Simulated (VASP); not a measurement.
Computed with PBEsol GGA, VASP's PBE PAW potentials (set 64) (plane waves; VASP 6.6.1).

Gaps are without spin-orbit coupling.

```
Quantity                                               Value
---------------------------------------------  -------------
volume per atom                                13.96 Å³/atom
band gap (over mesh and band path)                   1.17 eV
smallest direct gap (over mesh and band path)        1.25 eV
```

### Question
Which relaxed crystal gives these values?
A) WO3, Cmcm (63)
B) BaGaSnH, P3m1 (156)
C) MgTe, P6_3/mmc (194)
D) RbBr, Fm-3m (225)

### Answer
A, WO3, Cmcm (63)
